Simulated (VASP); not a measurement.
Method: PBE GGA, VASP's PBE PAW potentials (set 64) (plane waves; VASP 6.6.1).

Input for VASP

### INCAR
```
SYSTEM = TiSe
PREC = Accurate
ENCUT = 400
EDIFF = 1E-7
NELM = 100
ALGO = Normal
LREAL = .FALSE.
LASPH = .TRUE.
ISMEAR = 0
SIGMA = 0.05
GGA = PE
LMAXMIX = 4
LWAVE = .FALSE.
LCHARG = .FALSE.
LORBIT = 11
ICHARG = 11
```

POSCAR:
```
TiSe
1
    3.2022212874     0.0000000000    -0.0000000000
   -0.0000000000     3.2022212874     0.0000000000
    0.0000000000    -0.0000000000     3.2022212874
Ti Se
1 1
Direct
  0.0000000000   0.0000000000   0.0000000000
  0.5000000000   0.5000000000   0.5000000000
```

**KPOINTS**
```
k-points along high-symmetry lines
15
Line-mode
Reciprocal
  0.000000   0.000000   0.000000 ! GAMMA
  0.000000   0.500000   0.000000 ! X

  0.000000   0.500000   0.000000 ! X
  0.500000   0.500000   0.000000 ! M

  0.500000   0.500000   0.000000 ! M
  0.000000   0.000000   0.000000 ! GAMMA

  0.000000   0.000000   0.000000 ! GAMMA
  0.500000   0.500000   0.500000 ! R

  0.500000   0.500000   0.500000 ! R
  0.000000   0.500000   0.000000 ! X

  0.500000   0.500000   0.500000 ! R
  0.500000   0.500000   0.000000 ! M
```

POTCAR, in this order: Ti_sv Se (PBE.64 set). Program: vasp_std. Read from the step before: CHGCAR.

Output of the run:

### OSZICAR
```
       N       E                     dE             d eps       ncg     rms          rms(c)
DAV:   1     0.125227415334E+03    0.12523E+03   -0.81847E+03  2360   0.128E+03
DAV:   2    -0.376417172336E+01   -0.12899E+03   -0.12493E+03  2495   0.339E+02
DAV:   3    -0.123089614131E+02   -0.85448E+01   -0.82069E+01  3435   0.851E+01
DAV:   4    -0.125708349144E+02   -0.26187E+00   -0.25930E+00  2864   0.133E+01
DAV:   5    -0.125813516676E+02   -0.10517E-01   -0.10497E-01  3398   0.206E+00
DAV:   6    -0.125815610218E+02   -0.20935E-03   -0.20935E-03  2909   0.247E-01
DAV:   7    -0.125815661546E+02   -0.51328E-05   -0.51343E-05  3417   0.293E-02
DAV:   8    -0.125815662724E+02   -0.11786E-06   -0.11795E-06  2309   0.342E-03
DAV:   9    -0.125815662772E+02   -0.47985E-08   -0.34667E-08  1700   0.632E-04
   1 F= -.12581566E+02 E0= -.12580693E+02  d E =-.174697E-02
```

### OUTCAR
```
 val. band max:        9.2176586525   @ k =   0.0000   0.2143   0.0000

 cond. band min:       9.2377997587   @ k =   0.2857   0.5000   0.2857



 k-point     1 :       0.0000    0.0000    0.0000
  band No.  band energies     occupation
      1     -48.1792      2.00000
      2     -24.3926      2.00000
      3     -24.3926      2.00000
      4     -24.3926      2.00000
      5      -6.6944      2.00000
      6       7.3949      2.00000
      7       7.3949      2.00000
      8       7.5385      2.00000
      9       7.5385      2.00000
     10       7.5385      2.00000
     11      10.5302      0.00000
     12      10.5302      0.00000
     13      10.5302      0.00000

 k-point     2 :       0.0000    0.0357    0.0000
  band No.  band energies     occupation
      1     -48.1789      2.00000
      2     -24.3947      2.00000
      3     -24.3924      2.00000
      4     -24.3924      2.00000
      5      -6.6804      2.00000
      6       7.0158      2.00000
      7       7.4036      2.00000
      8       7.5243      2.00000
      9       7.5243      2.00000
     10       7.8390      2.00000
     11      10.5325      0.00000
     12      10.5547      0.00000
     13      10.5547      0.00000

 k-point     3 :       0.0000    0.0714    0.0000
  band No.  band energies     occupation
      1     -48.1783      2.00000
      2     -24.4008      2.00000
      3     -24.3918      2.00000
      4     -24.3918      2.00000
      5      -6.6390      2.00000
      6       6.5008      2.00000
      7       7.4297      2.00000
      8       7.4834      2.00000
      9       7.4834      2.00000
     10       8.1390      2.00000
     11      10.5393      0.00000
     12      10.6264      0.00000
     13      10.6264      0.00000

 k-point     4 :       0.0000    0.1071    0.0000
  band No.  band energies     occupation
      1     -48.1775      2.00000
      2     -24.4108      2.00000
      3     -24.3909      2.00000
      4     -24.3909      2.00000
...
```

The density is held fixed in this step, so its total energy and stress have no physical meaning. The run is not spin-polarised. It gives a metal: band 10 crosses the Fermi level, so the "val. band max" and "cond. band min" are only the sampled levels next to it, not the edges of a gap.

The structure was generated: TiSe was put into the CsCl type type (Pm-3m), which need not be its known phase. It was relaxed first, which changed the volume by -32 %.
